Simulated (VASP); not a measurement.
Data:

```yaml
crystal:
  lattice:
    - [3.46832, 0.00000, 0.00000]
    - [0.00000, 4.90494, 0.00000]
    - [0.00000, 0.00000, 32.41826]
  atoms:
    - { symbol: Y, position: [0.00000, 0.00000, 0.26217] }
    - { symbol: Y, position: [0.50000, 0.50000, 0.30939] }
    - { symbol: Y, position: [0.00000, 0.00000, 0.36726] }
    - { symbol: Y, position: [0.50000, 0.50000, 0.41862] }
    - { symbol: Y, position: [0.00000, 0.00000, 0.47390] }
    - { symbol: Y, position: [0.50000, 0.50000, 0.52610] }
    - { symbol: Y, position: [0.00000, 0.00000, 0.58138] }
    - { symbol: Y, position: [0.50000, 0.50000, 0.63274] }
    - { symbol: Y, position: [0.00000, 0.00000, 0.69061] }
    - { symbol: Y, position: [0.50000, 0.50000, 0.73783] }
    - { symbol: N, position: [0.50000, 0.00000, 0.30767] }
    - { symbol: N, position: [0.00000, 0.50000, 0.26454] }
    - { symbol: N, position: [0.50000, 0.00000, 0.41756] }
    - { symbol: N, position: [0.00000, 0.50000, 0.36848] }
    - { symbol: N, position: [0.50000, 0.00000, 0.52529] }
    - { symbol: N, position: [0.00000, 0.50000, 0.47471] }
    - { symbol: N, position: [0.50000, 0.00000, 0.63152] }
    - { symbol: N, position: [0.00000, 0.50000, 0.58244] }
    - { symbol: N, position: [0.50000, 0.00000, 0.73546] }
    - { symbol: N, position: [0.00000, 0.50000, 0.69233] }
```

All values below come from PBE GGA, VASP's PBE PAW potentials (set 64) (plane waves; VASP). Numerical set-up: PREC = Normal, LREAL = Auto, 450 eV cut-off, 6×4×1 Γ-centred mesh, Gaussian smearing of 0.050 eV, potentials Y_sv N.

**Question.** Predict the energy per atom (σ→0).

**Answer.** 
```json
{
 "energy per atom (σ→0)": "-8888 meV/atom"
}
```

The absolute energy has meaning only against runs of the same code, potentials and settings.

The cell is a thin slab with vacuum, built from YN (rock salt): (110) face.
